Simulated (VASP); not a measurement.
# Ba3Na (Fm-3m) in VASP: further runs

Runs on Ba3Na. Level: r2SCAN. Tasks: single point, relaxation of cell and atoms.

Everything below comes from runs of VASP 6.6.1. Logs are shortened: lines on timing, memory, paths and dates and some standing lists are left out, and cuts for length are marked.

## (1) The cell of the first run

It takes space group Fm-3m (No. 225, cubic). The conventional cell has a = 9.816 Å, b = 9.816 Å, c = 9.816 Å, α = 90.00°, β = 90.00°, γ = 90.00°. Within 5.6 Å of Na (site symmetry m-3m) lie 14 Ba at 4.25 to 4.91 Å. Within 5.6 Å of Ba (site symmetry m-3m) lie 8 Ba at 4.25 Å and 6 Na at 4.91 Å. Ba (site symmetry -43m) has 4 Na at 4.25 Å and 10 Ba at 4.25 to 4.91 Å within 5.6 Å.

## (2) Single point, r2SCAN

POSCAR reads:

```
Ba3Na
1.0
    0.0000000000      4.9082258086      4.9082258086
    4.9082258086      0.0000000000      4.9082258086
    4.9082258086      4.9082258086      0.0000000000
Na Ba
1 3
Direct
    0.0000000000      0.0000000000      0.0000000000
    0.5000000000      0.5000000000      0.5000000000
    0.2500000000      0.2500000000      0.2500000000
    0.7500000000      0.7500000000      0.7500000000
```

INCAR.step1 reads:

```
SYSTEM = Ba3Na
  PREC = Accurate
  ENCUT = 550
  ISMEAR = 1
  SIGMA = 0.1
  LREAL = .False.
  LASPH = .True.
  NELM = 120
  NBANDS = 26
  GGA = PE
  ALGO = Normal
  EDIFF = 1E-5
  LWAVE = .True.
  LCHARG = .False.
  GGA_COMPAT = .False.
```

INCAR.step2 reads:

```
SYSTEM = Ba3Na
  PREC = Accurate
  ENCUT = 550
  EDIFF = 1E-6
  ISMEAR = 1
  SIGMA = 0.1
  LREAL = .False.
  LASPH = .True.
  NELM = 120
  ALGO = Normal
  ISIF = 2
  LWAVE = .False.
  LCHARG = .False.
  METAGGA = R2SCAN
  LMIXTAU = .True.
  NBANDS = 26
  ISTART = 1
  GGA_COMPAT = .False.
```

KPOINTS reads:

```
regular mesh
0
Gamma
  4 4 4
  0 0 0
```

Potentials or basis: VASP PAW PBE potentials, release 64 (Na_pv, Ba_sv).

Run with:

```
$ cat potpaw_PBE.64/Na_pv/POTCAR potpaw_PBE.64/Ba_sv/POTCAR > POTCAR
$ cp INCAR.step1 INCAR
$ mpirun -np 1 vasp_std > vasp.out
$ cp INCAR.step2 INCAR
$ mpirun -np 1 vasp_std > vasp.out
```

OUTCAR:

```text
SYSTEM = Ba3Na
   PREC = Accurate
   ENCUT = 550
   EDIFF = 1E-6
   ISMEAR = 1
   LREAL = .False.
   LASPH = .True.
   NELM = 120
   ISIF = 2
   METAGGA = R2SCAN
   ISTART = 1

 ion  position               nearest neighbor table
   1  0.000  0.000  0.000-
   2  0.500  0.500  0.500-   3 4.25   3 4.25   3 4.25   3 4.25   4 4.25   4 4.25   4 4.25   4 4.25

   3  0.250  0.250  0.250-   2 4.25   2 4.25   2 4.25   2 4.25
   4  0.750  0.750  0.750-   2 4.25   2 4.25   2 4.25   2 4.25

  LATTYP: Found a face centered cubic cell.
 ALAT       =     9.8164516172

  Lattice vectors:

 A1 = (   0.0000000000,   4.9082258086,   4.9082258086)
 A2 = (   4.9082258086,   0.0000000000,   4.9082258086)
 A3 = (   4.9082258086,   4.9082258086,   0.0000000000)

Analysis of symmetry for initial positions (statically):
=====================================================================
 Subroutine PRICEL returns:
 Original cell was already a primitive cell.

 Routine SETGRP: Setting up the symmetry group for a
 face centered cubic supercell.

 Subroutine GETGRP returns: Found 48 space group operations
 (whereof 48 operations were pure point group operations)
 out of a pool of 48 trial point group operations.

The static configuration has the point symmetry O_h .

Analysis of symmetry for dynamics (positions and initial velocities):
=====================================================================
 Subroutine PRICEL returns:
 Original cell was already a primitive cell.

 Routine SETGRP: Setting up the symmetry group for a
 face centered cubic supercell.

 Subroutine GETGRP returns: Found 48 space group operations
 (whereof 48 operations were pure point group operations)
 out of a pool of 48 trial point group operations.

The dynamic configuration has the point symmetry O_h .

 Subroutine INISYM returns: Found 48 space group operations
 (whereof 48 operations are pure point group operations),
 and found     1 'primitive' translations

----------------------------------------------------------------------------------------

                                     Primitive cell

  volume of cell :     236.4850

  direct lattice vectors                    reciprocal lattice vectors
     0.000000000  4.908225809  4.908225809    -0.101869804  0.101869804  0.101869804
     4.908225809  0.000000000  4.908225809     0.101869804 -0.101869804  0.101869804
     4.908225809  4.908225809  0.000000000     0.101869804  0.101869804 -0.101869804

  length of vectors
     6.941279506  6.941279506  6.941279506     0.176443676  0.176443676  0.176443676

  position of ions in fractional coordinates (direct lattice)
     0.000000000  0.000000000  0.000000000
     0.500000000  0.500000000  0.500000000
     0.250000000  0.250000000  0.250000000
     0.750000000  0.750000000  0.750000000

  ion indices of the primitive-cell ions
   primitive index   ion index
                 1           1
                 2           2
                 3           3
                 4           4

----------------------------------------------------------------------------------------

 KPOINTS: regular mesh

Automatic generation of k-mesh.
 Grid dimensions read from file:
 generate k-points for:    4    4    4

 Generating k-lattice:

  Cartesian coordinates                     Fractional coordinates (reciprocal lattice)
    -0.025467451  0.025467451  0.025467451     0.250000000  0.000000000  0.000000000
     0.025467451 -0.025467451  0.025467451     0.000000000  0.250000000  0.000000000
     0.025467451  0.025467451 -0.025467451     0.000000000  0.000000000  0.250000000

  Length of vectors
     0.044110919  0.044110919  0.044110919

  Shift w.r.t. Gamma in fractional coordinates (k-lattice)
     0.000000000  0.000000000  0.000000000

 Subroutine IBZKPT returns following result:
 ===========================================

 Found      8 irreducible k-points:

 Following reciprocal coordinates:
            Coordinates               Weight
  0.000000  0.000000  0.000000      1.000000
  0.250000  0.000000  0.000000      8.000000
  0.500000  0.000000  0.000000      4.000000
  0.250000  0.250000  0.000000      6.000000
  0.500000  0.250000  0.000000     24.000000
 -0.250000  0.250000  0.000000     12.000000
  0.500000  0.500000  0.000000      3.000000
 -0.250000  0.500000  0.250000      6.000000
   k-points           NKPTS =      8   k-points in BZ     NKDIM =      8   number of bands    NBANDS=     26
   number of dos      NEDOS =    301   number of ions     NIONS =      4
   total plane-waves  NPLWV = 157464
   dimension x,y,z NGX =    54 NGY =   54 NGZ =   54
   dimension x,y,z NGXF=   108 NGYF=  108 NGZF=  108
   ions per type =               1   3
   NGX,Y,Z   is equivalent  to a cutoff of  12.93, 12.93, 12.93 a.u.
   NGXF,Y,Z  is equivalent  to a cutoff of  25.87, 25.87, 25.87 a.u.
 SYSTEM =  Ba3Na
   PREC   = accura    normal or accurate (medium, high low for compatibility)
   ISTART =      1    job   : 0-new  1-cont  2-samecut
   ICHARG =      0    charge: 1-file 2-atom 10-const
   ISPIN  =      1    spin polarized calculation?
   LNONCOLLINEAR =      F non collinear calculations
   LSORBIT =      F    spin-orbit coupling
   LASPH  =      T    aspherical Exc in radial PAW
   ENCUT  =  550.0 eV  40.42 Ry    6.36 a.u.  13.27 13.27 13.27*2*pi/ulx,y,z
   NELM   =    120;   NELMIN=  2; NELMDL=  0     # of ELM steps
   EDIFF  = 0.1E-05   stopping-criterion for ELM
   LREAL  =      F    real-space projection
   EDIFFG = 0.1E-04   stopping-criterion for IOM
   NSW    =      0    number of steps for IOM
   IBRION =     -1    ionic relax: 0-MD 1-quasi-New 2-CG
   NFREE  =      0    steps in history (QN), initial steepest desc. (CG)
   ISIF   =      2    stress and relaxation
   ISYM   =      2    0-nonsym 1-usesym 2-fastsym
   POTIM  = 0.5000    time-step for ionic-motion
   TEBEG  =    0.0;   TEEND  =   0.0 temperature during run
   PSTRESS=    0.0 pullay stress
   NELECT =      37.0000    total number of electrons
   NUPDOWN=      -1.0000    fix difference up-down
   EMIN   =  10.00;   EMAX   =-10.00  energy-range for DOS
   EFERMI =   0.00;   METHOD = LEGACY
   ISMEAR =     1;   SIGMA  =   0.10  broadening in eV -4-tet -1-fermi 0-gaus
   EFERMI_NEDOS =   21; number of points for ismear=-14 and -15
   IALGO  =     38    algorithm
   IMIX   =      4    mixing-type and parameters
     AMIX     =   0.40;   BMIX     =  1.00
     AMIX_MAG =   1.60;   BMIX_MAG =  1.00
  volume/ion in A,a.u.               =      59.12       398.97
  Fermi-wavevector in a.u.,A,eV,Ry     =   0.882147  1.667016 10.587823  0.778183
  Thomas-Fermi vector in A             =   2.002739
   LORBIT       =      0    0 simple, 1 ext, 2 COOP (PROOUT), +10 PAW based schemes
   METAGGA = R2SCAN    functional components
   LHFCALC =     F    Hartree Fock is set to
   AEXX    =    0.0000 exact exchange contribution
   IVDW    =     0    specifies the selected vdW correction
   LEPSILON=     F    determine dielectric tensor
   LRPA    =     F    only Hartree local field effects (RPA)
 non-spin polarized calculation
 Methfessel and Paxton  Order N= 1 SIGMA  =   0.10
  energy-cutoff  :      550.00
  volume of cell :      236.49
 maximum number of plane-waves:      6971
 NGX is ok and might be reduce to    54
   NGX = 27   NGY = 27   NGZ = 27

 number of electron      36.9999993 magnetization

 Free energy of the ion-electron system (eV)
  ---------------------------------------------------
  ext. energy  EPLUGINS =         0.00000000
  ---------------------------------------------------
  free energy    TOTEN  =       -82.48402885 eV

  energy without entropy =      -82.47267003  energy(sigma->0) =      -82.48024257

 E-fermi :   1.3457     XC(G=0):  -7.5369

 val. band max:        1.3378758595   @ k =   0.5000   0.0000   0.0000
 cond. band min:       1.4489201117   @ k =  -0.2500   0.2500   0.0000
 fundamental gap:      0.1110442522
 Fermi energy:         1.3456585283

 k-point     1 :       0.0000    0.0000    0.0000
  band No.  band energies     occupation
      1     -28.8235      2.00000
      2     -28.7435      2.00000
      3     -28.7366      2.00000
      4     -24.0317      2.00000
      5     -24.0317      2.00000
      6     -24.0317      2.00000
[... 18 lines left out ...]
     25       4.5382      0.00000
     26       4.5389      0.00000

 k-point     2 :       0.2500    0.0000    0.0000
  band No.  band energies     occupation
      1     -28.8170      2.00000
      2     -28.7455      2.00000
      3     -28.7411      2.00000
      4     -24.0317      2.00000
      5     -24.0317      2.00000
      6     -24.0317      2.00000
[... 18 lines left out ...]
     25       3.8044      0.00000
     26       3.9002      0.00000

 k-point     3 :       0.5000    0.0000    0.0000
  band No.  band energies     occupation
      1     -28.8094      2.00000
      2     -28.7500      2.00000
      3     -28.7444      2.00000
      4     -24.0317      2.00000
      5     -24.0317      2.00000
      6     -24.0316      2.00000
[... 18 lines left out ...]
     25       2.8421     -0.00000
     26       3.2900     -0.00000

 k-point     4 :       0.2500    0.2500    0.0000
  band No.  band energies     occupation
      1     -28.8148      2.00000
      2     -28.7456      2.00000
      3     -28.7433      2.00000
      4     -24.0317      2.00000
      5     -24.0317      2.00000
      6     -24.0316      2.00000
[... 18 lines left out ...]
     25       3.8220      0.00000
     26       3.8220      0.00000

 k-point     5 :       0.5000    0.2500    0.0000
  band No.  band energies     occupation
      1     -28.8068      2.00000
      2     -28.7496      2.00000
      3     -28.7473      2.00000
      4     -24.0317      2.00000
      5     -24.0317      2.00000
      6     -24.0316      2.00000
[... 18 lines left out ...]
     25       3.0794     -0.00000
     26       3.2331     -0.00000

 k-point     6 :      -0.2500    0.2500    0.0000
  band No.  band energies     occupation
      1     -28.8096      2.00000
      2     -28.7478      2.00000
      3     -28.7464      2.00000
      4     -24.0317      2.00000
      5     -24.0317      2.00000
      6     -24.0316      2.00000
[... 18 lines left out ...]
     25       3.0373     -0.00000
     26       3.4273      0.00000

 k-point     7 :       0.5000    0.5000    0.0000
  band No.  band energies     occupation
      1     -28.8038      2.00000
      2     -28.7522      2.00000
      3     -28.7478      2.00000
      4     -24.0317      2.00000
      5     -24.0317      2.00000
      6     -24.0316      2.00000
[... 18 lines left out ...]
     25       2.9370     -0.00000
     26       3.4421      0.00000

 k-point     8 :      -0.2500    0.5000    0.2500
  band No.  band energies     occupation
      1     -28.8038      2.00000
      2     -28.7500      2.00000
      3     -28.7500      2.00000
      4     -24.0317      2.00000
      5     -24.0316      2.00000
      6     -24.0316      2.00000
[... 18 lines left out ...]
     25       3.0284     -0.00000
     26       3.0284     -0.00000

------------------------ aborting loop because EDIFF is reached ----------------------------------------

  FORCE on cell =-STRESS in cart. coord.  units (eV):
  Direction    XX          YY          ZZ          XY          YZ          ZX
  --------------------------------------------------------------------------------------
  -------------------------------------------------------------------------------------
  Total        0.1789440      0.1789440      0.1789440      0.0000000      0.0000000      0.0000000
  in kB        1.2123393      1.2123393      1.2123393      0.0000000      0.0000000      0.0000000
  external PRESSURE =       1.2123393 kB  Pullay stress =       0.0000000 kB

 VOLUME and BASIS-vectors are now :
 -----------------------------------------------------------------------------
  energy-cutoff  :      550.00
  volume of cell :      236.49
      direct lattice vectors                 reciprocal lattice vectors
     0.000000000  4.908225809  4.908225809    -0.101869804  0.101869804  0.101869804
     4.908225809  0.000000000  4.908225809     0.101869804 -0.101869804  0.101869804
     4.908225809  4.908225809  0.000000000     0.101869804  0.101869804 -0.101869804

 POSITION                                       TOTAL-FORCE (eV/Angst)
 -----------------------------------------------------------------------------------
      0.00000      0.00000      0.00000         0.000000      0.000000      0.000000
      4.90823      4.90823      4.90823         0.000000      0.000000      0.000000
      2.45411      2.45411      2.45411        -0.000000     -0.000000     -0.000000
      7.36234      7.36234      7.36234         0.000000      0.000000      0.000000
 -----------------------------------------------------------------------------------
    total drift:                                0.000000      0.000000     -0.000000

  FREE ENERGIE OF THE ION-ELECTRON SYSTEM (eV)
  ---------------------------------------------------
  free  energy   TOTEN  =       -82.4840288452 eV

  energy  without entropy=      -82.4726700329  energy(sigma->0) =      -82.48024257
```

Run time: 5 min. Hardware: 1 thread of AMD EPYC 9R45 (Zen 5), shared host; peak memory 0.42 GiB.

What came out:

```yaml
Free_energy: -82.4840 eV
Pressure: 0.1 GPa
Band_gap_on_the_k_mesh: zero (an odd number of electrons rules out a gap without spin polarisation)
```

Levels at points of the mesh, in eV from the Fermi level:
```tsv
k point	band 15	band 16	band 17	band 18	band 19	band 20	band 21	band 22	band 23	band 24
(0.00, 0.00, 0.00)	-14.72	-2.93	-0.21	-0.21	0.28	0.28	0.28	1.02	1.02	1.02
(0.50, 0.00, 0.00)	-14.72	-1.47	-1.36	-0.01	-0.01	0.61	0.84	0.84	0.98	0.98
(0.50, 0.50, 0.00)	-14.72	-1.15	-1.12	-0.50	-0.49	0.85	1.00	1.00	1.04	1.04
```

Caveat: the PAW data sets were made with another functional, which shifts forces and pressure a little; spin-orbit coupling is left out, which moves the levels of the heavy elements.

## (3) Relaxation of cell and atoms, r2SCAN

This run uses another cell than the first one, of 51.09 Å³/atom.

POSCAR reads:

```
Ba3Na
1.0
    0.0000000000      4.6750000000      4.6750000000
    4.6750000000      0.0000000000      4.6750000000
    4.6750000000      4.6750000000      0.0000000000
Na Ba
1 3
Direct
    0.0000000000      0.0000000000      0.0000000000
    0.5000000000      0.5000000000      0.5000000000
    0.2500000000      0.2500000000      0.2500000000
    0.7500000000      0.7500000000      0.7500000000
```

INCAR.step1 reads:

```
PREC = Accurate
ENCUT = 550
ISMEAR = 1
SIGMA = 0.1
LREAL = F
LASPH = T
NELM = 120
GGA = PE
ALGO = Normal
EDIFF = 1E-5
LWAVE = T
LCHARG = F
GGA_COMPAT = F
IBRION = 2
ISIF = 3
EDIFFG = -0.005
NELMIN = 4
NSW = 100
```

INCAR.step2 reads:

```
PREC = Accurate
ENCUT = 550
EDIFF = 1E-7
ISMEAR = 1
SIGMA = 0.1
LREAL = F
LASPH = T
NELM = 120
ALGO = Normal
ISIF = 3
LWAVE = F
LCHARG = F
METAGGA = R2SCAN
LMIXTAU = T
IBRION = 2
NSW = 80
EDIFFG = -0.03
ISTART = 1
GGA_COMPAT = F
NELMIN = 4
```

KPOINTS reads:

```
regular mesh
0
Gamma
  4 4 4
```

Potentials or basis: VASP PAW PBE potentials, release 64 (Na_pv, Ba_sv).

Run with:

```
$ cat potpaw_PBE.64/Na_pv/POTCAR potpaw_PBE.64/Ba_sv/POTCAR > POTCAR
$ cp INCAR.step1 INCAR
$ mpirun -np 1 vasp_std > vasp.out
$ cp INCAR.step2 INCAR
$ mpirun -np 1 vasp_std > vasp.out
```

Wall time 16 min (1 thread of AMD EPYC 9R45 (Zen 5), shared host); peak memory 0.45 GiB.

It converged, with:

| Item | Value |
| --- | --- |
| Free energy | -82.4849 eV |
| Relaxed volume | 60.61 Å³/atom |
| Relaxed cell | a = 6.999 Å, b = 6.999 Å, c = 6.999 Å, α = 60.00°, β = 60.00°, γ = 60.00° |
| Space group after relaxing (to 0.1 Å) | Fm-3m (No. 225) |
| Energy gained by relaxing | 27.9 meV/atom |
| Ionic steps | 4 |
| Pressure after relaxing | 0.0 GPa |
| Band gap on the k mesh | zero (an odd number of electrons rules out a gap without spin polarisation) |

Step by step:
```tsv
step	energy change (eV)	largest force (eV/Å)	pressure (GPa)	volume (Å³)
1	0.0000	0.0000	1.15	204.35
2	-0.0607	0.0000	0.67	215.41
3	-0.1074	0.0000	0.20	233.39
4	-0.1115	0.0000	-0.05	242.46
```

Final structure:
```
CELL_PARAMETERS angstrom
0.00000 4.94920 4.94920
4.94920 0.00000 4.94920
4.94920 4.94920 0.00000
ATOMIC_POSITIONS crystal
Na 0.00000 0.00000 0.00000
Ba 0.50000 0.50000 0.50000
Ba 0.25000 0.25000 0.25000
Ba 0.75000 0.75000 0.75000
```

Levels at points of the mesh, in eV from the Fermi level:
| k point | band 14 | band 15 | band 16 | band 17 | band 18 | band 19 | band 20 | band 21 | band 22 |
| --- | --- | --- | --- | --- | --- | --- | --- | --- | --- |
| (0.00, 0.00, 0.00) | -14.76 | -14.76 | -2.91 | -0.17 | -0.17 | 0.28 | 0.28 | 0.28 | 0.99 |
| (0.50, 0.00, 0.00) | -14.76 | -14.76 | -1.48 | -1.37 | 0.01 | 0.01 | 0.61 | 0.85 | 0.85 |
| (0.50, 0.50, 0.00) | -14.76 | -14.76 | -1.14 | -1.13 | -0.53 | -0.48 | 0.86 | 0.96 | 1.04 |

Caveat: the volume moved by over 15 % at a fixed basis, so the end points are rough; the PAW data sets were made with another functional, which shifts forces and pressure a little; spin-orbit coupling is left out, which moves the levels of the heavy elements.

The gap in the log of VASP goes by the Fermi energy; the results here count the filled bands.